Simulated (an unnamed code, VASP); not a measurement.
**HO (OH/Ni(100)): VASP beside the unnamed code**

Wanted: the spread between two codes on one cell, functional and k mesh. The cell is taken from a series of runs on this material, whose earlier steps may have relaxed, scaled, displaced or heated it; both programs get it as it stands.

Calculated with the unnamed code; plane waves, with VASP 6.6.1 beside it; PBEsol.

## Step 1: Set-up

The cell holds 2 atoms: 1 O and 1 H. Its edges and angles: a = 4.978 Å, b = 4.978 Å, c = 25.990 Å, α = 90.0°, β = 90.0°, γ = 90.0°. Vacuum lies along c.

As a file:

```cif
data_structure
_symmetry_space_group_name_H-M 'P 1'
_symmetry_Int_Tables_number 1
_cell_length_a 4.9780
_cell_length_b 4.9780
_cell_length_c 25.9900
_cell_angle_alpha 90.000
_cell_angle_beta 90.000
_cell_angle_gamma 90.000
_cell_volume 644.05
loop_
_atom_site_label
_atom_site_type_symbol
_atom_site_fract_x
_atom_site_fract_y
_atom_site_fract_z
_atom_site_occupancy
O1 O 0.00000 0.00000 0.61422 1
H2 H 0.00000 0.00000 0.65132 1
```

## Step 2: unnamed code: single point, PBEsol

The unnamed code runs on its default PAW (the set named soft_2) files.

With cell and atoms fixed, the geometry can't cause a difference; cores, projectors, grids and the points listed under the comparison can.

The input, input.yaml:

```yaml
crystal:
  lattice:
    - [4.9780317396, 0.0, 0.0]
    - [0.0, 4.9780317396, 0.0]
    - [0.0, 0.0, 25.9899952269]
  atoms:
    - { symbol: O, position: [0.0, 0.0, 0.6142224017], spin: 1.0 }
    - { symbol: H, position: [0.0, 0.0, 0.6513213065] }
magnetization:
  spin_polarized: true
kpoints:
  mp_grid: { grid: [6, 6, 1] }
hamiltonian:
  xc: pbesol
scf:
  occupations: { method: fermi_dirac, width: 0.1 }
  convergence: { dr2_threshold: 1.0e-08 }
efield:
  axis: 3
  dipole_correction: true
  ramp_position: 0.97
  ramp_width: 0.06
output:
  write_potential: true
  write_density: true
  volumetric_format: npy
```

Launch:

```bash
dft run input.yaml --threads 4 --pin off --max-ram 12288MiB --backend cpu --events-out ev --progress --plain --runs-dir out
```

Numbers of over 12 decimals in the logs are rounded to 6 here.

The log of the run:

```text
Engine: dft, aarch64-unknown-linux-gnu
Pseudopotentials: kind: paw
Pseudopotential: O, paw, valence charge 6, recommended cutoff 420 eV (normal), O.paw
Pseudopotential: H, paw, valence charge 1, recommended cutoff 420 eV (normal), H.paw
Functional definition: PBEsol
  exchange = pbesol_x
  correlation = pbesol_c
Crystal: 2 atoms, lattice volume = 644.053 Å³
Basis set: ecut = 420 eV, 12619 PW (Γ)
Bands: 8, of which v1, the nominal top of the filled ones, is band 4 counted from 1 (3 counted from 0)
Symmetry: 8 space group operations
k-points: 10 of 36
Non-local potential: O, projectors of the file, l = 0: 2, l = 1: 2, l = 2: 1
Non-local potential: H, projectors of the file, l = 0: 2, l = 1: 1
PAW form: soft (Blöchl's): semilocal exchange-correlation on the pseudo side does not see the compensation charge
PAW frozen core: O, regenerated for the run's functional, and the local potential with it (the file was generated under x = pbe(κ = 0.804, μ = 0.219515), c = pbe(β = 0.066725))
PAW one-centre angular grid: O, 110 points (default); XC on 64 Gauss nodes
PAW one-centre angular grid: H, 110 points (default); XC on 64 Gauss nodes
Initial density: superposition of atomic densities (neutral atoms: chi_scale 0, normalization atom)
Starting moments: Σ|m| = 1 μB on 1 of 2 sites
Initial wavefunctions: pseudopotential atomic-orbital guess
Functional: x = pbesol(κ = 0.804, μ = 0.123457), c = pbesol(β = 0.046)
SCF iter   1: F=—  HF=-573.538160 eV  |F-HF|=—  |Δ(HF+E_count)|=         —  Δρ=1.00e-2 (↑8.56e-3 ↓1.00e-2)  dr2=1.59e0  dr2_m=1.40e-1  M=1.000 μB ∫|m|=1.030 μB  β_m=1.00  ethr=3.10e-3  p=0.000 e·Å  D=4.42e-8 V/Å  ΔV_dip=-0.00 eV  dr2_dipole=2.73e-2  V_vac-E_F(+/−)=9.63/9.63 eV  ⟨swp⟩=6.5  Hψ=1423  notcnv=0
efield: sawtooth ramp at fractional position 0.9700 (set: `efield.ramp_position`, or a place that a band, a saddle search or an elastic batch's reference lends), width 0.0600; the density the first Hamiltonian is built on has a dipole p = 0.000 e·Å; the dipole correction subtracts the counter field D = 4.42e-8 V/Å, which shifts the + side's vacuum level by -0.00 eV against the − side's; the planar-averaged density in the ramp window peaks in size at 5.4e-7 e/Å³
preconditioner: auto → none  [metal: Δε(μ)=0.016 eV  Ē_g=11.154 eV  σ=0.100 eV  W_gap=0.04  n_scr=14 (ndim 8)  ℏωp=3.3 eV  f_vac=0.875  D(μ)=4.97/eV (n_scr^D=8)  sad-step TF]
SCF iter   2: F=—  HF=-573.253598 eV  |F-HF|=—  |Δ(HF+E_count)|=   2.85e-1  Δρ=4.54e-3 (↑4.54e-3 ↓4.39e-3)  dr2=5.38e-1  dr2_m=2.15e-3  M=1.000 μB ∫|m|=1.029 μB  β_m=1.00  ethr=3.10e-3  p=0.000 e·Å  D=7.26e-6 V/Å  ΔV_dip=-0.00 eV  dr2_dipole=2.19e-2  V_vac-E_F(+/−)=8.50/8.50 eV  ⟨swp⟩=2.9  Hψ=535  notcnv=0  κ⁻¹=1.0e0(r=1)
SCF iter   3: F=—  HF=-573.101099 eV  |F-HF|=—  |Δ(HF+E_count)|=   1.52e-1  Δρ=2.52e-3 (↑2.52e-3 ↓2.21e-3)  dr2=9.39e-2  dr2_m=2.94e-4  M=1.000 μB ∫|m|=1.028 μB  β_m=0.30  ethr=3.10e-3  p=0.106 e·Å  D=2.97e-2 V/Å  ΔV_dip=-0.77 eV  dr2_dipole=6.77e-3  V_vac-E_F(+/−)=7.05/7.83 eV  ⟨swp⟩=4.8  Hψ=749  notcnv=0  κ⁻¹=2.5e-2(r=2)
SCF iter   4: F=—  HF=-573.071693 eV  |F-HF|=—  |Δ(HF+E_count)|=   2.94e-2  Δρ=5.66e-4 (↑5.66e-4 ↓3.67e-4)  dr2=4.20e-3  dr2_m=1.57e-4  M=1.000 μB ∫|m|=1.028 μB  β_m=1.00  ethr=1.34e-3  p=0.280 e·Å  D=7.87e-2 V/Å  ΔV_dip=-2.05 eV  dr2_dipole=9.53e-5  V_vac-E_F(+/−)=6.19/8.24 eV  ⟨swp⟩=4.8  Hψ=580  notcnv=0  κ⁻¹=4.3e-4(r=3)
SCF iter   5: F=—  HF=-573.074498 eV  |F-HF|=—  |Δ(HF+E_count)|=   2.80e-3  Δρ=2.88e-4 (↑2.88e-4 ↓2.61e-4)  dr2=1.81e-3  dr2_m=4.19e-6  M=1.000 μB ∫|m|=1.028 μB  β_m=0.30  ethr=6.00e-5  p=0.307 e·Å  D=8.63e-2 V/Å  ΔV_dip=-2.24 eV  dr2_dipole=9.31e-6  V_vac-E_F(+/−)=5.88/8.12 eV  ⟨swp⟩=2.9  Hψ=391  notcnv=0  κ⁻¹=1.2e-4(r=4)
SCF iter   6: F=—  HF=-573.076041 eV  |F-HF|=—  |Δ(HF+E_count)|=   1.54e-3  Δρ=7.25e-5 (↑7.25e-5 ↓4.24e-5)  dr2=2.59e-5  dr2_m=6.97e-6  M=1.000 μB ∫|m|=1.028 μB  β_m=1.00  ethr=2.59e-5  p=0.302 e·Å  D=8.48e-2 V/Å  ΔV_dip=-2.20 eV  dr2_dipole=1.29e-6  V_vac-E_F(+/−)=5.95/8.15 eV  ⟨swp⟩=2.3  Hψ=240  notcnv=0  κ⁻¹=6.8e-6(r=5)
SCF iter   7: F=—  HF=-573.077011 eV  |F-HF|=—  |Δ(HF+E_count)|=   9.70e-4  Δρ=4.83e-5 (↑4.83e-5 ↓4.25e-5)  dr2=4.69e-5  dr2_m=5.13e-7  M=1.000 μB ∫|m|=1.027 μB  β_m=0.30  ethr=3.70e-7  p=0.305 e·Å  D=8.58e-2 V/Å  ΔV_dip=-2.23 eV  dr2_dipole=1.74e-7  V_vac-E_F(+/−)=5.91/8.14 eV  ⟨swp⟩=2.5  Hψ=250  notcnv=0  κ⁻¹=1.6e-6(r=6)
SCF iter   8: F=—  HF=-573.077531 eV  |F-HF|=—  |Δ(HF+E_count)|=   5.20e-4  Δρ=1.47e-5 (↑1.34e-5 ↓1.47e-5)  dr2=5.81e-7  dr2_m=1.05e-6  M=1.000 μB ∫|m|=1.027 μB  β_m=1.00  ethr=3.70e-7  p=0.305 e·Å  D=8.56e-2 V/Å  ΔV_dip=-2.23 eV  dr2_dipole=5.37e-9  V_vac-E_F(+/−)=5.92/8.15 eV  ⟨swp⟩=2.9  Hψ=238  notcnv=0  κ⁻¹=3.2e-9(r=7)
SCF iter   9: F=—  HF=-573.077793 eV  |F-HF|=—  |Δ(HF+E_count)|=   2.62e-4  Δρ=6.36e-6 (↑6.36e-6 ↓6.23e-6)  dr2=9.57e-8  dr2_m=2.08e-7  M=1.000 μB ∫|m|=1.027 μB  β_m=1.20  ethr=8.30e-9  p=0.305 e·Å  D=8.56e-2 V/Å  ΔV_dip=-2.22 eV  dr2_dipole=4.26e-11  V_vac-E_F(+/−)=5.92/8.15 eV  ⟨swp⟩=3.0  Hψ=262  notcnv=0
Mixer restart at iter 9: flushing history
spin-set hold released at iteration 9 (settled: charge residual and site-moment steps within their bounds): the magnetisation degrees of freedom join the quasi-Newton model from the next iteration; the mixer history was flushed
SCF iter  10: F=—  HF=-573.077929 eV  |F-HF|=—  |Δ(HF+E_count)|=   1.36e-4  Δρ=3.24e-6 (↑3.24e-6 ↓2.75e-6)  dr2=5.67e-9  dr2_m=4.96e-8  M=1.000 μB ∫|m|=1.027 μB  β_m=1.20  ethr=1.43e-10  p=0.305 e·Å  D=8.56e-2 V/Å  ΔV_dip=-2.22 eV  dr2_dipole=2.30e-10  V_vac-E_F(+/−)=5.92/8.14 eV  ⟨swp⟩=6.7  Hψ=1408  notcnv=0  κ⁻¹=1.0e0(r=1)
density mixer auto → broyden: no gap read (density of states about μ 1.58 of a free-electron gas's, 14 screened modes)
SCF iter  11: F=—  HF=-573.078018 eV  |F-HF|=—  |Δ(HF+E_count)|=   8.86e-5  Δρ=2.34e-6 (↑2.34e-6 ↓1.53e-6)  dr2=6.52e-9  dr2_m=1.82e-8  M=1.000 μB ∫|m|=1.026 μB  β_m=1.20  ethr=8.10e-11  p=0.305 e·Å  D=8.56e-2 V/Å  ΔV_dip=-2.22 eV  dr2_dipole=8.47e-11  V_vac-E_F(+/−)=5.92/8.14 eV  ⟨swp⟩=6.4  Hψ=844  notcnv=0  κ⁻¹=1.7e-2(r=2)
SCF iter  12: F=—  HF=-573.078073 eV  |F-HF|=—  |Δ(HF+E_count)|=   5.57e-5  Δρ=7.21e-7 (↑2.68e-7 ↓7.21e-7)  dr2=1.67e-9  dr2_m=5.28e-10  M=1.000 μB ∫|m|=1.026 μB  β_m=1.20  ethr=8.10e-11  p=0.305 e·Å  D=8.56e-2 V/Å  ΔV_dip=-2.22 eV  dr2_dipole=3.10e-11  V_vac-E_F(+/−)=5.92/8.14 eV  ⟨swp⟩=7.5  Hψ=914  notcnv=0  κ⁻¹=3.1e-3(r=3)
SCF iter  13: F=—  HF=-573.078073 eV  |F-HF|=—  |Δ(HF+E_count)|=   1.65e-7  Δρ=5.08e-7 (↑5.08e-7 ↓1.92e-7)  dr2=5.75e-10  dr2_m=3.05e-10  M=1.000 μB ∫|m|=1.026 μB  β_m=1.20  ethr=2.39e-11  p=0.305 e·Å  D=8.56e-2 V/Å  ΔV_dip=-2.22 eV  dr2_dipole=2.96e-13  V_vac-E_F(+/−)=5.92/8.14 eV  ⟨swp⟩=5.4  Hψ=751  notcnv=0  κ⁻¹=2.2e-3(r=4)
SCF iter  14: F=-573.078074 eV  HF=-573.078074 eV  |F-HF|=1.11e-9  |Δ(HF+E_count)|=   7.02e-7  Δρ=7.29e-8 (↑7.11e-8 ↓7.29e-8)  dr2=3.66e-11  dr2_m=1.28e-12  M=1.000 μB ∫|m|=1.026 μB  ethr=8.21e-12  p=0.305 e·Å  D=8.56e-2 V/Å  ΔV_dip=-2.22 eV  dr2_dipole=1.07e-13  V_vac-E_F(+/−)=5.92/8.14 eV  ⟨swp⟩=6.2  Hψ=806  notcnv=0
SCF 1 converged in 14 iterations: F = -573.078074 eV  dr2 = 3.66e-11
  greatest PAW one-centre occupation: 0.885 electrons in one spin orbital (limit 2), on the O atom at site 0 (counted from 0), in its partial waves of l = 0
WARN: The output density's exchange-correlation potential varies sharply where the density is thin. Do not read a vacuum level from v_tot or v_xc, or from such a field of the output density. On a cell that repeats whose density bears no net charge and no dipole along the vacuum's axis use v_es (v_loc + v_h of the components); under efield.dipole_correction with no amplitude use v_es + v_field, which holds any externa [...]
this state was not tested for a lower state beside it, because the mixer in use, unlike msr1, does not test its closes by its own steps (another_mixer; see scf.mixing.algorithm and scf.lower_state_search)
SCF converged after 14 iterations
Magnetization: 1.0000 μB (4.0000 up, 3.0000 down)
Absolute magnetization: 1.0262 μB (∫|ρ↑−ρ↓|, with the PAW one-centre terms)
Spin contamination: 0.0034 ħ² per cell (⟨S²⟩ above its minimum at these occupations)
Per-site moments (μB) at R_I (Å): [(0.316552, 0.397733), (-0.00412484, 0.397733)]
Free energy (F): -573.078074 eV
Harris-Foulkes:  -573.078074 eV  (|F-HF|=1.11e-9)
Internal energy: -572.941219 eV  (E = F + TS)
E sigma→0 (E₀):  -573.009647 eV
Entropy (-TS):   -0.136854 eV (-68.427 meV/atom)
Fermi energy:    -7.151090 eV
Dipole field:    D = 0.085606 V/Å  (p = 0.304692 e·Å, saw-weighted, corrected)
Work function:   Φ+ = 5.9160 eV   Φ− = 8.1409 eV
Levels:          The Fermi level and band energies are counted from a zero that moves with the ramp; work functions are not
--- Per-component energies (eV) ---
  E_band       = -97.230418
  E_kinetic    = 183.547698
  E_local      = -1356.992191  (includes V_loc(G=0)·N_el)
  E_nonlocal   = 51.091756
  E_hartree    = 581.625328
  E_xc         = -78.534392
  E_vxc        = -100.603199  (∫ρ·V_xc dr)
  E_paw        = -152.281529  (= ΣΔE_a)
  E_vpaw       = -35.690912  (= ΣTr[D̂ρ^β])
  E_aug_tail   = 0.001060  (compensation charges beyond the density's cutoff)
  E_efield     = 0.013042  (sawtooth field / dipole correction)
  E_vefield    = -1.835381  (∫n·V_field dr)
  E_ewald      = 198.552723
  E_core_change = 0.035288  (= ΣΔE_core)
  E_smearing   = -0.136854  (= −TS)
  E_closure    = -0.000000  (closes the sum)
  Σ components = -573.078074   (vs F -573.078074, Δ=0.00e0)
--- Band table (eV; the first three rows and the last of 20) ---
  k-point 0 ↑: bands = ["-25.4319", "-11.6853", "-8.9212", "-8.9212", "-1.8884", "-0.7730", "0.2286", "0.9257"]
  k-point 1 ↑: bands = ["-25.4317", "-11.6843", "-8.9333", "-8.9202", "-1.7276", "-0.6047", "0.4008", "1.0807"]
  k-point 2 ↑: bands = ["-25.4313", "-11.6824", "-8.9571", "-8.9179", "-1.2702", "-0.1094", "0.8387", "0.9208"]
  k-point 9 ↓: bands = ["-24.0621", "-11.0110", "-7.1819", "-7.1819", "0.2061", "1.4450", "1.4450", "1.6599"]
```

Elapsed: 5.3 s, on 4 threads of Arm Neoverse V2, shared host; peak memory 0.72 GiB.

In the SCF lines HF is the Harris–Foulkes energy and dr2 the Hartree energy of the density residual, in eV; the loop may stop once dr2 is under the threshold and the program's other checks hold. Hψ counts applications of the Hamiltonian.

(Continued in part 2 of 2.)

[Lines on the potential files, build, host, timing and source positions are cut from VASP's logs without a mark.]

[Logs are printed without paths, hosts, clocks, repeated set-up lines and the standing remarks that a program may print on its own settings, such as how far it seeks lower states.]

[Hosts, paths, dates, database ids (printed as entryN), source tags and the programs' standing remarks are cut or masked in the printed files.]

[VASP runs that did not converge can be left out without a line of their own.]
